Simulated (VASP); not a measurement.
A run of VASP 6.6.1 is set up as follows.

INCAR

```
PREC     = Accurate       # precision mode
ENCUT    = 520            # plane-wave cutoff, eV
EDIFF    = 1E-6           # SCF threshold, eV
ISMEAR   = 0              # smearing method
SIGMA    = 0.1            # smearing width, eV
LREAL    = False          # projectors in reciprocal space
LASPH    = True           # aspherical terms in the spheres
NELM     = 150            # most SCF steps
ALGO     = Normal         # electronic algorithm
ISIF     = 2              # what is computed and relaxed
LWAVE    = False          # write WAVECAR
LCHARG   = False          # write CHGCAR
ISPIN    = 2              # spin polarisation
MAGMOM   = -2 0.5 4 -2    # initial moments
LORBIT   = 11             # projections on sites
LMAXMIX  = 4              # l up to which the mixer works
GGA      = PE             # functional
NBANDS   = 30             # bands
```

KPOINTS

```
Automatic mesh
0
Gamma
  4 4 2
```

The input POSCAR:

```
Ba2IrCl
1.0
    2.2654658600      3.9239019700      0.0000009700
   -2.2654658600      3.9239019700      0.0000009700
   -2.2654658600      1.3079654900      7.4064283200
Ir Cl Ba
1 1 2
Direct
    0.5011615261      0.0009127601      0.4994732080
   -0.0027003756     -0.0003406835      0.0004891701
    0.2421051981      0.5096835065      0.7345528824
    0.7573648622      0.4884196001      0.2660421065
```

Potentials or basis: VASP PAW PBE potentials, release 64 (Ir, Cl, Ba_sv).

Run with:

```sh
$ cat potpaw_PBE.64/Ir/POTCAR potpaw_PBE.64/Cl/POTCAR potpaw_PBE.64/Ba_sv/POTCAR > POTCAR
$ mpirun -np 1 vasp_std > vasp.out
```

**Question.** Estimate the pressure.

**Answer.** 1.0 GPa.

**Question.** What does it give for the band gap on the k mesh?

**Answer.** 0.22 eV, indirect (least direct gap 0.55 eV).

Stress tensor (GPa, compression positive):
```
1.05 0.00 0.02
0.00 1.03 0.01
0.02 0.01 0.88
```

Caveat: the k mesh is coarse (spacing up to 0.42 Å⁻¹), so the values aren't converged; spin-orbit coupling is left out, which moves the levels of the heavy elements. As with any semilocal functional, this PBE gap is likely too small.

The PBE single point behind this (4 atoms in its input) needed 2.2 min of wall time on one MPI rank of AMD EPYC 9R45 (Zen 5). The host was shared with other jobs.
